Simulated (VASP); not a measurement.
# YPt3 (Pm-3m) in VASP: further runs

The runs below take YPt3 through single point, with LDA.

Everything below comes from runs of VASP 6.6.1. Logs are shortened: lines on timing, memory, paths and dates and some standing lists are left out, and cuts for length are marked.

## 1. The cell of the first run

It takes space group Pm-3m (No. 221, cubic). Conventional cell: a = 4.005 Å, b = 4.005 Å, c = 4.005 Å, α = 90.00°, β = 90.00°, γ = 90.00°. Within 3.7 Å of Y (site symmetry m-3m) lie 12 Pt at 2.83 Å. Pt (site symmetry 4/mmm) has 4 Y at 2.83 Å and 8 Pt at 2.83 Å within 3.7 Å.

## 2. Single point, LDA

INCAR

```
SYSTEM = YPt3
PREC = Accurate
ENCUT = 500
EDIFF = 1E-6
ISMEAR = 0
SIGMA = 0.1
LREAL = .False.
LASPH = .True.
NELM = 120
ALGO = Normal
ISIF = 2
LWAVE = .False.
LCHARG = .False.
GGA = CA
NBANDS = 28
GGA_COMPAT = .False.
```

KPOINTS

```
regular mesh
0
Gamma
  6 6 6
  0 0 0
```

POSCAR

```
YPt3
1.0
    4.0049940768      0.0000000000      0.0000000000
    0.0000000000      4.0049940768      0.0000000000
    0.0000000000      0.0000000000      4.0049940768
Y Pt
1 3
Direct
    0.0000000000      0.0000000000      0.0000000000
    0.0000000000      0.5000000000      0.5000000000
    0.5000000000      0.0000000000      0.5000000000
    0.5000000000      0.5000000000      0.0000000000
```

Potentials or basis: VASP PAW LDA potentials, release 64 (Y_sv, Pt).

The run is started by

```console
cat potpaw_LDA.64/Y_sv/POTCAR potpaw_LDA.64/Pt/POTCAR > POTCAR
mpirun -np 1 vasp_std > vasp.out
```

OUTCAR:

```text
SYSTEM = YPt3
   PREC = Accurate
   ENCUT = 500
   EDIFF = 1E-6
   ISMEAR = 0
   LREAL = .False.
   LASPH = .True.
   NELM = 120
   ISIF = 2
   GGA = CA

 ion  position               nearest neighbor table
   1  0.000  0.000  0.000-   2 2.83   3 2.83   4 2.83   2 2.83   3 2.83   2 2.83   4 2.83   2 2.83
                             3 2.83   4 2.83   3 2.83   4 2.83
   2  0.000  0.500  0.500-   1 2.83   3 2.83   4 2.83   1 2.83   4 2.83   1 2.83   3 2.83   1 2.83
                             3 2.83   4 2.83   4 2.83   3 2.83
   3  0.500  0.000  0.500-   1 2.83   2 2.83   4 2.83   1 2.83   4 2.83   2 2.83   4 2.83   4 2.83
                             1 2.83   2 2.83   1 2.83   2 2.83
   4  0.500  0.500  0.000-   1 2.83   2 2.83   3 2.83   2 2.83   3 2.83   1 2.83   3 2.83   3 2.83
                             1 2.83   2 2.83   2 2.83   1 2.83

  LATTYP: Found a simple cubic cell.
 ALAT       =     4.0049940768

  Lattice vectors:

 A1 = (   4.0049940768,   0.0000000000,   0.0000000000)
 A2 = (   0.0000000000,   4.0049940768,   0.0000000000)
 A3 = (   0.0000000000,   0.0000000000,   4.0049940768)

Analysis of symmetry for initial positions (statically):
=====================================================================
 Subroutine PRICEL returns:
 Original cell was already a primitive cell.

 Routine SETGRP: Setting up the symmetry group for a
 simple cubic supercell.

 Subroutine GETGRP returns: Found 48 space group operations
 (whereof 48 operations were pure point group operations)
 out of a pool of 48 trial point group operations.

The static configuration has the point symmetry O_h .

Analysis of symmetry for dynamics (positions and initial velocities):
=====================================================================
 Subroutine PRICEL returns:
 Original cell was already a primitive cell.

 Routine SETGRP: Setting up the symmetry group for a
 simple cubic supercell.

 Subroutine GETGRP returns: Found 48 space group operations
 (whereof 48 operations were pure point group operations)
 out of a pool of 48 trial point group operations.

The dynamic configuration has the point symmetry O_h .

 Subroutine INISYM returns: Found 48 space group operations
 (whereof 48 operations are pure point group operations),
 and found     1 'primitive' translations

----------------------------------------------------------------------------------------

                                     Primitive cell

  volume of cell :      64.2400

  direct lattice vectors                    reciprocal lattice vectors
     4.004994077  0.000000000  0.000000000     0.249688259  0.000000000  0.000000000
     0.000000000  4.004994077  0.000000000     0.000000000  0.249688259  0.000000000
     0.000000000  0.000000000  4.004994077     0.000000000  0.000000000  0.249688259

  length of vectors
     4.004994077  4.004994077  4.004994077     0.249688259  0.249688259  0.249688259

  position of ions in fractional coordinates (direct lattice)
     0.000000000  0.000000000  0.000000000
     0.000000000  0.500000000  0.500000000
     0.500000000  0.000000000  0.500000000
     0.500000000  0.500000000  0.000000000

  ion indices of the primitive-cell ions
   primitive index   ion index
                 1           1
                 2           2
                 3           3
                 4           4

----------------------------------------------------------------------------------------

 KPOINTS: regular mesh

Automatic generation of k-mesh.
 Grid dimensions read from file:
 generate k-points for:    6    6    6

 Generating k-lattice:

  Cartesian coordinates                     Fractional coordinates (reciprocal lattice)
     0.041614710  0.000000000  0.000000000     0.166666667  0.000000000  0.000000000
     0.000000000  0.041614710  0.000000000     0.000000000  0.166666667  0.000000000
     0.000000000  0.000000000  0.041614710     0.000000000  0.000000000  0.166666667

  Length of vectors
     0.041614710  0.041614710  0.041614710

  Shift w.r.t. Gamma in fractional coordinates (k-lattice)
     0.000000000  0.000000000  0.000000000

 Subroutine IBZKPT returns following result:
 ===========================================

 Found     20 irreducible k-points:

 Following reciprocal coordinates:
            Coordinates               Weight
  0.000000  0.000000  0.000000      1.000000
  0.166667  0.000000  0.000000      6.000000
  0.333333  0.000000  0.000000      6.000000
  0.500000  0.000000  0.000000      3.000000
  0.166667  0.166667  0.000000     12.000000
  0.333333  0.166667  0.000000     24.000000
[... 12 lines left out ...]
  0.500000  0.500000  0.333333      6.000000
  0.500000  0.500000  0.500000      1.000000
   k-points           NKPTS =     20   k-points in BZ     NKDIM =     20   number of bands    NBANDS=     28
   number of dos      NEDOS =    301   number of ions     NIONS =      4
   total plane-waves  NPLWV =  27000
   dimension x,y,z NGX =    30 NGY =   30 NGZ =   30
   dimension x,y,z NGXF=    60 NGYF=   60 NGZF=   60
   ions per type =               1   3
   NGX,Y,Z   is equivalent  to a cutoff of  12.45, 12.45, 12.45 a.u.
   NGXF,Y,Z  is equivalent  to a cutoff of  24.91, 24.91, 24.91 a.u.
 SYSTEM =  YPt3
   PREC   = accura    normal or accurate (medium, high low for compatibility)
   ISTART =      0    job   : 0-new  1-cont  2-samecut
   ICHARG =      2    charge: 1-file 2-atom 10-const
   ISPIN  =      1    spin polarized calculation?
   LNONCOLLINEAR =      F non collinear calculations
   LSORBIT =      F    spin-orbit coupling
   LASPH  =      T    aspherical Exc in radial PAW
   ENCUT  =  500.0 eV  36.75 Ry    6.06 a.u.   7.30  7.30  7.30*2*pi/ulx,y,z
   NELM   =    120;   NELMIN=  2; NELMDL= -5     # of ELM steps
   EDIFF  = 0.1E-05   stopping-criterion for ELM
   LREAL  =      F    real-space projection
   EDIFFG = 0.1E-04   stopping-criterion for IOM
   NSW    =      0    number of steps for IOM
   IBRION =     -1    ionic relax: 0-MD 1-quasi-New 2-CG
   NFREE  =      0    steps in history (QN), initial steepest desc. (CG)
   ISIF   =      2    stress and relaxation
   ISYM   =      2    0-nonsym 1-usesym 2-fastsym
   POTIM  = 0.5000    time-step for ionic-motion
   TEBEG  =    0.0;   TEEND  =   0.0 temperature during run
   PSTRESS=    0.0 pullay stress
   NELECT =      41.0000    total number of electrons
   NUPDOWN=      -1.0000    fix difference up-down
   EMIN   =  10.00;   EMAX   =-10.00  energy-range for DOS
   EFERMI =   0.00;   METHOD = LEGACY
   ISMEAR =     0;   SIGMA  =   0.10  broadening in eV -4-tet -1-fermi 0-gaus
   EFERMI_NEDOS =   21; number of points for ismear=-14 and -15
   IALGO  =     38    algorithm
   IMIX   =      4    mixing-type and parameters
     AMIX     =   0.40;   BMIX     =  1.00
     AMIX_MAG =   1.60;   BMIX_MAG =  1.00
  volume/ion in A,a.u.               =      16.06       108.38
  Fermi-wavevector in a.u.,A,eV,Ry     =   1.409508  2.663584 27.030872  1.986713
  Thomas-Fermi vector in A             =   2.531557
   LORBIT       =      0    0 simple, 1 ext, 2 COOP (PROOUT), +10 PAW based schemes
   GGA     = CA    functional components
   LHFCALC =     F    Hartree Fock is set to
   AEXX    =    0.0000 exact exchange contribution
   IVDW    =     0    specifies the selected vdW correction
   LEPSILON=     F    determine dielectric tensor
   LRPA    =     F    only Hartree local field effects (RPA)
 non-spin polarized calculation
 Gauss-broadening in eV      SIGMA  =   0.10
  energy-cutoff  :      500.00
  volume of cell :       64.24
 maximum number of plane-waves:      1654
 NGX is ok and might be reduce to    30
   NGX = 15   NGY = 15   NGZ = 15

 number of electron      41.0000009 magnetization

 Free energy of the ion-electron system (eV)
  ---------------------------------------------------
  ext. energy  EPLUGINS =         0.00000000
  ---------------------------------------------------
  free energy    TOTEN  =       -33.56268421 eV

  energy without entropy =      -33.54655384  energy(sigma->0) =      -33.55461902

 E-fermi :   9.2468     XC(G=0): -13.1927

 val. band max:        9.2413502064   @ k =   0.3333   0.1667   0.1667
 cond. band min:       9.2943879534   @ k =   0.5000   0.5000   0.5000
 fundamental gap:      0.0530377470
 Fermi energy:         9.2468268925

 k-point     1 :       0.0000    0.0000    0.0000
  band No.  band energies     occupation
      1     -31.6232      2.00000
      2     -11.8934      2.00000
      3     -11.8934      2.00000
      4     -11.8934      2.00000
      5       0.5470      2.00000
      6       3.1175      2.00000
[... 20 lines left out ...]
     27      16.3583      0.00000
     28      16.3583      0.00000

 k-point     2 :       0.1667    0.0000    0.0000
  band No.  band energies     occupation
      1     -31.6199      2.00000
      2     -11.9570      2.00000
      3     -11.9025      2.00000
      4     -11.9025      2.00000
      5       0.9343      2.00000
      6       3.3314      2.00000
[... 20 lines left out ...]
     27      16.2758      0.00000
     28      16.2758      0.00000

 k-point     3 :       0.3333    0.0000    0.0000
  band No.  band energies     occupation
      1     -31.6131      2.00000
      2     -12.0804      2.00000
      3     -11.9206      2.00000
      4     -11.9206      2.00000
      5       1.9640      2.00000
      6       3.7435      2.00000
[... 20 lines left out ...]
     27      16.0916      0.00000
     28      17.4734      0.00000

 k-point     4 :       0.5000    0.0000    0.0000
  band No.  band energies     occupation
      1     -31.6098      2.00000
      2     -12.1404      2.00000
      3     -11.9296      2.00000
      4     -11.9296      2.00000
      5       2.8672      2.00000
      6       3.8235      2.00000
[... 454 lines left out ...]
     27      15.2591      0.00000
     28      16.5733      0.00000

 k-point    19 :       0.5000    0.5000    0.3333
  band No.  band energies     occupation
      1     -31.6037      2.00000
      2     -12.0169      2.00000
      3     -12.0169      2.00000
      4     -11.9890      2.00000
      5       3.0174      2.00000
      6       3.0462      2.00000
[... 20 lines left out ...]
     27      15.1731      0.00000
     28      16.2308      0.00000

 k-point    20 :       0.5000    0.5000    0.5000
  band No.  band energies     occupation
      1     -31.6038      2.00000
      2     -11.9987      2.00000
      3     -11.9987      2.00000
      4     -11.9987      2.00000
      5       2.7857      2.00000
      6       2.7857      2.00000
[... 20 lines left out ...]
     27      15.6419      0.00000
     28      15.6419      0.00000

------------------------ aborting loop because EDIFF is reached ----------------------------------------

  FORCE on cell =-STRESS in cart. coord.  units (eV):
  Direction    XX          YY          ZZ          XY          YZ          ZX
  --------------------------------------------------------------------------------------
  -------------------------------------------------------------------------------------
  Total        2.0234697      2.0234697      2.0234697      0.0000000      0.0000000     -0.0000000
  in kB       50.4663209     50.4663209     50.4663209      0.0000000      0.0000000     -0.0000000
  external PRESSURE =      50.4663209 kB  Pullay stress =       0.0000000 kB

 VOLUME and BASIS-vectors are now :
 -----------------------------------------------------------------------------
  energy-cutoff  :      500.00
  volume of cell :       64.24
      direct lattice vectors                 reciprocal lattice vectors
     4.004994077  0.000000000  0.000000000     0.249688259  0.000000000  0.000000000
     0.000000000  4.004994077  0.000000000     0.000000000  0.249688259  0.000000000
     0.000000000  0.000000000  4.004994077     0.000000000  0.000000000  0.249688259

 POSITION                                       TOTAL-FORCE (eV/Angst)
 -----------------------------------------------------------------------------------
      0.00000      0.00000      0.00000         0.000000      0.000000      0.000000
      0.00000      2.00250      2.00250         0.000000      0.000000      0.000000
      2.00250      0.00000      2.00250         0.000000      0.000000      0.000000
      2.00250      2.00250      0.00000         0.000000      0.000000      0.000000
 -----------------------------------------------------------------------------------
    total drift:                                0.000000      0.000000     -0.000000

  FREE ENERGIE OF THE ION-ELECTRON SYSTEM (eV)
  ---------------------------------------------------
  free  energy   TOTEN  =       -33.5626842084 eV

  energy  without entropy=      -33.5465538389  energy(sigma->0) =      -33.55461902
```

Wall time 27 s (1 thread of Intel Xeon 8481C, shared host); peak memory 0.18 GiB.

Results:

```
Free energy            : -33.5627 eV
Pressure               : 5.0 GPa
Band gap on the k mesh : zero (an odd number of electrons rules out a gap without spin polarisation)
```

Levels at points of the mesh, in eV from the Fermi level:
```
           k point  band 19  band 20  band 21  band 22  band 23  band 24
(0.00, 0.00, 0.00)     0.49     0.49     3.02     3.02     3.02     4.33
(0.50, 0.00, 0.00)    -1.87    -0.75     0.49     2.33     2.33     3.63
(0.50, 0.50, 0.00)    -1.71    -1.56    -1.14     2.06     2.06     3.36
(0.50, 0.50, 0.50)     0.05     0.05     1.52     1.52     1.52     2.95
```

Caveat: the cell stands under pressure; spin-orbit coupling is left out, which moves the levels of the heavy elements.

## 3. Single point, LDA

This run uses another cell than the first one, of 16.39 Å³/atom.

INCAR

```
SYSTEM = YPt3
ALGO = Normal
EDIFF = 1E-6
ENCUT = 500
GGA_COMPAT = .FALSE.
ISIF = 2
ISMEAR = 0
LASPH = .TRUE.
LCHARG = .TRUE.
LELF = .TRUE.
LREAL = .FALSE.
LVHAR = .TRUE.
LWAVE = .FALSE.
NBANDS = 28
NELM = 120
PREC = Accurate
SIGMA = 0.1
```

KPOINTS

```
k-points
0
G
  6 6 6
  0 0 0
```

POSCAR

```
YPt3
1.0
    4.0320556685      0.0000000000      0.0000000000
    0.0000000000      4.0320556685      0.0000000000
    0.0000000000      0.0000000000      4.0320556685
Y Pt
1 3
Direct
    0.0000000000      0.0000000000      0.0000000000
    0.0000000000      0.5000000000      0.5000000000
    0.5000000000      0.0000000000      0.5000000000
    0.5000000000      0.5000000000      0.0000000000
```

Potentials or basis: VASP PAW LDA potentials, release 64 (Y_sv, Pt).

The run is started by

```console
cat potpaw_LDA.64/Y_sv/POTCAR potpaw_LDA.64/Pt/POTCAR > POTCAR
mpirun -np 1 vasp_std > vasp.out
```

Wall time 27 s (1 thread of Intel Xeon 8481C, shared host); peak memory 0.18 GiB.

It converged, with:

```yaml
Free_energy: -33.5857 eV
Pressure: 0.5 GPa
Band_gap_on_the_k_mesh: zero (an odd number of electrons rules out a gap without spin polarisation)
```

Levels at points of the mesh, in eV from the Fermi level:
| k point | band 18 | band 19 | band 20 | band 21 | band 22 | band 23 | band 24 | band 25 |
| --- | --- | --- | --- | --- | --- | --- | --- | --- |
| (0.00, 0.00, 0.00) | 0.47 | 0.47 | 0.47 | 3.00 | 3.00 | 3.00 | 4.24 | 4.24 |
| (0.50, 0.00, 0.00) | -1.82 | -1.82 | -0.73 | 0.47 | 2.33 | 2.33 | 3.59 | 4.46 |
| (0.50, 0.50, 0.00) | -2.17 | -1.65 | -1.50 | -1.07 | 1.99 | 1.99 | 3.34 | 3.34 |
| (0.50, 0.50, 0.50) | 0.04 | 0.04 | 0.04 | 1.49 | 1.49 | 1.49 | 2.88 | 2.88 |

Caveat: spin-orbit coupling is left out, which moves the levels of the heavy elements.

The gap in the log of VASP goes by the Fermi energy; the results here count the filled bands.